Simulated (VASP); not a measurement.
**LuBi: single point with PBE**

The system is LuBi.

```
Lu Bi
1.0
     5.25617    0.00000    0.00000
    -2.62808    4.55197    0.00000
     0.00000    0.00000    6.13978
Lu Bi
2 2
Direct
  0.33333 0.66667 0.25000
  0.66667 0.33333 0.75000
  0.66667 0.33333 0.25000
  0.33333 0.66667 0.75000
```

The cell was built by a generator and needn't be a form met in nature.

```
Program                : VASP 6.6.1
Task                   : single point
Functional             : PBE
Potentials or basis    : VASP PAW PBE potentials, release 64 (Lu, Bi_d)
Cutoff                 : 520 eV
k mesh                 : 6 × 6 × 4
Occupations            : fermi-dirac, width 0.02 eV
Spin                   : no spin polarisation
Dipole correction      : no
Further INCAR settings : ALGO = Fast; EDIFF = 1e-07; NBANDS = 48
```

| Quantity | Value |
| --- | --- |
| Pressure | 1.0 GPa |
| Band gap on the k mesh | none (metal or under the smearing width) |

Levels at points of the mesh, in eV from the Fermi level:
```tsv
k point	band 38	band 39	band 40	band 41	band 42	band 43
(0.00, 0.00, 0.00)	-1.61	-1.61	0.77	0.92	0.92	1.00
(0.50, 0.00, 0.00)	-2.16	-1.57	-0.41	0.49	0.78	1.94
(0.00, 0.00, 0.50)	-2.11	-2.11	-2.11	1.82	1.82	2.33
(0.50, 0.00, 0.50)	-1.76	-1.62	-1.62	1.18	1.18	2.08
```

Run time: 10 min on 1 thread of Intel(R) Xeon(R) Platinum 8488C (Sapphire Rapids) (shared host), peak memory 0.35 GiB.

Caveat: spin-orbit coupling is left out, which moves the levels of the heavy elements.
